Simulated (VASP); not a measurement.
Method: HSE06 screened hybrid, VASP's PBE PAW potentials (set 64) (plane waves; VASP).

The input files of a VASP run:

**KPOINTS**
```
kpoints
0
gamma
  1 1 1
```

### INCAR
```
! general
SYSTEM   = GaSi62
PREC     = Normal
ENCUT    = 400
LREAL    = Auto
LASPH    = T
ISYM     = 0

! electronic loop
EDIFF    = 1E-5
NELM     = 50
NELMIN   = 4
ALGO     = Normal
LMAXMIX  = 4

! smearing
ISMEAR   = 0
SIGMA    = 0.05

! functional
GGA      = PE
LHFCALC  = T
AEXX     = 0.25
HFSCREEN = 0.2
PRECFOCK = Fast

! spin
ISPIN    = 2
MAGMOM   = 63*0.0476
NUPDOWN  = 3

! ions
ISIF     = 0

! output
LWAVE    = F
LCHARG   = F
LORBIT   = 10
```

**POSCAR**
```
GaSi62
1
   10.9370747000     0.0000000000     0.0000000000
    0.0000000000    10.9370747000     0.0000000000
    0.0000000000     0.0000000000    10.9370747000
Si Ga
62 1
Direct
  0.5013686107   0.0007446001   0.0003189483
  0.6228964427   0.1278634393   0.1277698185
  0.7490373763   0.2511549987   0.0021262806
  0.8717289772   0.3774362277   0.1282557387
  0.7488177071   0.0021651479   0.2511103440
  0.8722309375   0.1278619951   0.3770436329
  0.9996284159   0.0005282096   0.0002676963
  0.1244426043   0.1253865509   0.1253682251
  0.2499382106   0.2501184575   0.0006855649
  0.3764230345   0.3739495415   0.1256424026
  0.4996642346   0.5004457163   0.0008313562
  0.6262797821   0.6228925107   0.1262576797
  0.7498002309   0.7497899108   0.0010938898
  0.8745345082   0.8757918079   0.1253637369
  0.2497903431   0.0005124578   0.2500832816
  0.3763552585   0.1257198611   0.3737075715
  0.5022067718   0.2555892189   0.2555255720
  0.7426105410   0.4959218014   0.2572976019
  0.8736534532   0.6228651920   0.3736805933
  0.4997617935   0.0009867523   0.5002313466
  0.6263575414   0.1257982547   0.6233561699
  0.7442082310   0.2558482311   0.4972733161
  0.8741330127   0.3739102894   0.6233001791
  0.7498350477   0.0005725953   0.7500782894
  0.8744371747   0.1254220007   0.8755311766
  0.9993549050   0.4988447008   0.0005675237
  0.1237382837   0.6245359637   0.1230904930
  0.2502356842   0.7498213794   0.9994014425
  0.3756181796   0.8763759342   0.1229103113
  0.9979360740   0.2511258389   0.2508583688
  0.1252225891   0.3744026832   0.3744253802
  0.2477220421   0.5002536589   0.2475525706
  0.3748337684   0.6252941484   0.3662303966
  0.4997870802   0.7522413509   0.2473017742
  0.6255204990   0.8747881126   0.3744140401
  0.9996192038   0.0006788594   0.4986958774
  0.1238938240   0.1231934056   0.6245255891
  0.2479989034   0.2477260991   0.5002914276
  0.3752115013   0.3670810364   0.6246844887
  0.6334884312   0.6252550345   0.6249806861
  0.7525920056   0.7522127291   0.5001383827
  0.8770061675   0.8763116849   0.6243235209
  0.2501120236   0.9992689221   0.7498114457
  0.3755215416   0.1232121418   0.8759355725
  0.4997924587   0.2477645445   0.7518055308
  0.6255082210   0.3744629947   0.8747577890
  0.7523054767   0.5002623031   0.7520716064
  0.8768422844   0.6244599874   0.8761005488
  0.9987666965   0.7498040853   0.2501535321
  0.1254651146   0.8740286933   0.3744429647
  0.9991594568   0.5004099035   0.5002532590
  0.1268014766   0.6237256595   0.6236697464
  0.2518285912   0.7483188269   0.4980570562
  0.3763585964   0.8734119118   0.6235924577
  0.9989857600   0.2501531788   0.7499722432
  0.1254792636   0.3744270365   0.8743096832
  0.2516981889   0.4979341742   0.7482099813
  0.3762128991   0.6236999183   0.8731724652
  0.5018668345   0.7482642636   0.7481151878
  0.6254916394   0.8740212880   0.8744031028
  0.0005489512   0.7497870411   0.7496833923
  0.1252963028   0.8744560670   0.8746119714
  0.4979968392   0.5026566701   0.5017187778
```

POTCAR, in this order: Si Ga (PBE.64 set). Program: vasp_gam. Read from the step before: WAVECAR.

Output of the run:

**OUTCAR**
```
 ion  position               nearest neighbor table
   1  0.501  0.001  0.000-  44 2.35  29 2.35   2 2.38  60 2.38
   2  0.623  0.128  0.128-   5 2.37   3 2.37   1 2.38  17 2.38
   3  0.749  0.251  0.002-  46 2.36   2 2.37   4 2.37  25 2.39
   4  0.872  0.377  0.128-   3 2.37  30 2.37  26 2.38  18 2.38
   5  0.749  0.002  0.251-  35 2.36   2 2.37   6 2.37  14 2.39
   6  0.872  0.128  0.377-   5 2.37  30 2.37  36 2.38  22 2.38
   7  1.000  0.001  0.000-   8 2.37  25 2.37  14 2.37  62 2.38
   8  0.124  0.125  0.125-   7 2.37   9 2.37  15 2.37  30 2.39
   9  0.250  0.250  0.001-   8 2.37  56 2.37  10 2.37  44 2.38
  10  0.376  0.374  0.126-  17 2.36  11 2.37   9 2.37  32 2.38
  11  0.500  0.500  0.001-  58 2.36  12 2.36  10 2.37  46 2.39
  12  0.626  0.623  0.126-  11 2.36  18 2.37  13 2.37  34 2.38
  13  0.750  0.750  0.001-  14 2.37  60 2.37  12 2.37  48 2.38
  14  0.875  0.876  0.125-   7 2.37  13 2.37  49 2.37   5 2.39
  15  0.250  0.001  0.250-   8 2.37  50 2.37  16 2.37  29 2.38
  16  0.376  0.126  0.374-  17 2.36  20 2.37  15 2.37  38 2.38
  17  0.502  0.256  0.256-  16 2.36  10 2.36   2 2.38
  18  0.743  0.496  0.257-  12 2.37  19 2.37   4 2.38
  19  0.874  0.623  0.374-  51 2.37  18 2.37  49 2.37  41 2.38
  20  0.500  0.001  0.500-  54 2.36  21 2.37  16 2.37  35 2.39
  21  0.626  0.126  0.623-  22 2.36  20 2.37  24 2.37  45 2.38
  22  0.744  0.256  0.497-  21 2.36  23 2.36   6 2.38
  23  0.874  0.374  0.623-  22 2.36  51 2.37  55 2.37  47 2.38
  24  0.750  0.001  0.750-  25 2.37  60 2.37  21 2.37  42 2.38
...
```

**OSZICAR**
```
       N       E                     dE             d eps       ncg     rms          rms(c)
DAV:   1    -0.383943541055E+03   -0.38394E+03   -0.12494E+01   632   0.818E+00    0.190E+01
DAV:   2    -0.384067474455E+03   -0.12393E+00   -0.35145E-01   684   0.125E+00    0.124E+01
DAV:   3    -0.384059398783E+03    0.80757E-02   -0.21275E-02   692   0.253E-01    0.741E+00
DAV:   4    -0.384053771925E+03    0.56269E-02   -0.36037E-03   700   0.110E-01    0.429E+00
DAV:   5    -0.384051628157E+03    0.21438E-02   -0.97424E-04   708   0.604E-02    0.246E+00
DAV:   6    -0.384050877625E+03    0.75053E-03   -0.29978E-04   708   0.344E-02    0.141E+00
DAV:   7    -0.384050632367E+03    0.24526E-03   -0.10301E-04   692   0.202E-02    0.801E-01
DAV:   8    -0.384050555448E+03    0.76919E-04   -0.35379E-05   540   0.121E-02    0.460E-01
DAV:   9    -0.384050534475E+03    0.20973E-04   -0.15733E-05   388   0.834E-03    0.261E-01
DAV:  10    -0.384050530798E+03    0.36777E-05   -0.66969E-06   372   0.554E-03
   1 F= -.38405053E+03 E0= -.38405053E+03  d E =-.148162E-05  mag=     3.0000
```

**OUTCAR**
```
------------------------ aborting loop because EDIFF is reached ----------------------------------------
  volume of cell :     1308.29
      direct lattice vectors                 reciprocal lattice vectors
    10.937074700  0.000000000  0.000000000     0.091432127  0.000000000  0.000000000
     0.000000000 10.937074700  0.000000000     0.000000000  0.091432127  0.000000000
     0.000000000  0.000000000 10.937074700     0.000000000  0.000000000  0.091432127
 POSITION                                       TOTAL-FORCE (eV/Angst)
 -----------------------------------------------------------------------------------
      5.48351      0.00814      0.00349        -0.059360      0.029524      0.040771
      6.81266      1.39845      1.39743         0.008841     -0.005258     -0.012061
      8.19228      2.74690      0.02326        -0.013612      0.013473      0.037132
      9.53416      4.12805      1.40274         0.017032     -0.017840     -0.018237
      8.18988      0.02368      2.74641         0.004902      0.033992     -0.000802
      9.53965      1.39844      4.12375         0.010692     -0.006529     -0.010906
     10.93301      0.00578      0.00293        -0.034312      0.025668      0.034634
      1.36104      1.37136      1.37116         0.039146     -0.009655     -0.011893
      2.73359      2.73556      0.00750        -0.008206      0.000543      0.012173
      4.11697      4.08991      1.37416         0.014565     -0.076206      0.004181
      5.46487      5.47341      0.00909        -0.033415      0.029518      0.018283
      6.84967      6.81262      1.38089         0.062831     -0.003340     -0.005023
      8.20062      8.20051      0.01196         0.006527      0.007702      0.015856
      9.56485      9.57860      1.37111         0.006663     -0.057318     -0.005829
      2.73198      0.00560      2.73518        -0.005662      0.025001      0.000344
      4.11623      1.37501      4.08727         0.017668     -0.003371     -0.058051
      5.49267      2.79540      2.79470        -0.106946     -0.057135     -0.070030
      8.12199      5.42393      2.81408         0.082107      0.132956     -0.079032
      9.55521      6.81232      4.08697         0.005081     -0.006558     -0.066753
      5.46593      0.01079      5.47107        -0.040118      0.020655      0.032414
      6.85052      1.37586      6.81769         0.057515      0.002378     -0.013030
      8.13946      2.79823      5.43872         0.070947     -0.062154      0.108563
      9.56046      4.08948      6.81708        -0.002194     -0.072534     -0.013602
      8.20100      0.00626      8.20366         0.001233      0.019821      0.007207
      9.56378      1.37175      9.57575         0.014411     -0.013876     -0.040865
     10.93002      5.45590      0.00621        -0.048437      0.045757      0.047933
      1.35333      6.83060      1.34625         0.041880     -0.026074     -0.010929
      2.73685      8.20085     10.93053        -0.011320      0.009653      0.019127
      4.10816      9.58499      1.34428         0.032191     -0.048897     -0.017447
     10.91450      2.74658      2.74366        -0.042861      0.009099      0.015264
      1.36957      4.09487      4.09512         0.029473     -0.027105     -0.021135
      2.70935      5.47131      2.70750        -0.010721      0.047510     -0.007522
      4.09958      6.83889      4.00549         0.070741     -0.070017      0.073986
      5.46621      8.22732      2.70476        -0.039727      0.015937      0.001706
      6.84136      9.56762      4.09499         0.024109     -0.042527     -0.025844
     10.93291      0.00742      5.45427        -0.044281      0.035433      0.047954
      1.35504      1.34738      6.83048         0.043211     -0.010158     -0.024217
      2.71238      2.70940      5.47172        -0.014094     -0.003135      0.042382
      4.10372      4.01479      6.83222         0.064262      0.038160     -0.061552
      6.92851      6.83846      6.83546        -0.062683     -0.070828     -0.069984
      8.23115      8.22701      5.47005        -0.003824      0.014306      0.044515
      9.59188      9.58429      6.82827         0.014646     -0.048578     -0.028533
      2.73549     10.92908      8.20074        -0.003156      0.029822      0.008504
      4.10711      1.34758      9.58017         0.029809     -0.012443     -0.050465
      5.46627      2.70982      8.22255        -0.046859     -0.004757      0.018831
      6.84123      4.09553      9.56729         0.023182     -0.031333     -0.033882
      8.22802      5.47141      8.22546         0.006873      0.047722      0.012352
      9.59009      6.82977      9.58198         0.006647     -0.021733     -0.040749
     10.92359      8.20066      2.73595        -0.017245      0.005859     -0.005379
      1.37222      9.55932      4.09531         0.015562     -0.012614      0.002091
     10.92788      5.47302      5.47131        -0.022663      0.031742      0.033965
      1.38684      6.82173      6.82112         0.022679     -0.012945     -0.009703
      2.75427      8.18442      5.44729        -0.042029      0.034150     -0.013198
      4.11626      9.55257      6.82028         0.005603     -0.025371     -0.005803
     10.92598      2.73594      8.20250        -0.007868     -0.002543      0.004697
      1.37238      4.09514      9.56239         0.017873     -0.006425     -0.017287
      2.75284      5.44594      8.18323        -0.040397      0.003524      0.037926
      4.11467      6.82145      9.54995         0.012733     -0.010442     -0.024443
      5.48896      8.18382      8.18219         0.006270      0.039141      0.042543
      6.84105      9.55924      9.56341        -0.000197     -0.010238     -0.013875
      0.00600      8.20048      8.19934        -0.018832      0.009512      0.011986
      1.37038      9.56399      9.56570         0.033964     -0.027395     -0.037119
      5.44663      5.49759      5.48734        -0.140850      0.158773      0.147860
 -----------------------------------------------------------------------------------
    total drift:                                0.038364     -0.003490     -0.025068
  FREE ENERGIE OF THE ION-ELECTRON SYSTEM (eV)
  ---------------------------------------------------
  free  energy   TOTEN  =      -384.0505307975 eV

  energy  without entropy=     -384.0505293159  energy(sigma->0) =     -384.05053006

  exchange ACFDT corr.  =         0.00000000  see jH, gK, PRB 81, 115126

 total charge

# of ion       s       p       d       tot
------------------------------------------
    1        0.754   0.958   0.000   1.713
    2        0.751   0.950   0.000   1.701
    3        0.750   0.959   0.000   1.709
    4        0.751   0.948   0.000   1.699
    5        0.750   0.959   0.000   1.710
    6        0.751   0.949   0.000   1.700
    7        0.750   0.958   0.000   1.709
    8        0.749   0.959   0.000   1.708
    9        0.754   0.953   0.000   1.706
   10        0.752   0.951   0.000   1.703
   11        0.751   0.958   0.000   1.709
   12        0.752   0.950   0.000   1.702
   13        0.753   0.952   0.000   1.705
   14        0.749   0.959   0.000   1.708
   15        0.754   0.952   0.000   1.706
   16        0.752   0.951   0.000   1.703
   17        0.793   0.874   0.000   1.667
   18        0.794   0.870   0.000   1.664
   19        0.752   0.950   0.000   1.702
   20        0.751   0.958   0.000   1.709
   21        0.752   0.951   0.000   1.703
   22        0.793   0.874   0.000   1.667
   23        0.752   0.951   0.000   1.703
   24        0.754   0.952   0.000   1.706
   25        0.749   0.959   0.000   1.709
...
```
(Selected blocks of OUTCAR.)

The supercell is sampled at Γ alone, which is coarse: total energies, pressure and levels can be off, energies of defects by several tenths of an eV.

The cell is a supercell with a defect, built from Si (diamond): Ga_Si-vac_Si. The cell's shape comes from a PBE relaxation. NUPDOWN = 3 holds the neutral cell in a high-spin state with three unpaired electrons. Its highest filled spin-up level (5.58 eV) lies above the lowest empty spin-down level (5.17 eV), which points to a lower state with one unpaired electron, so the energy and forces here shouldn't be taken as the ground state's.
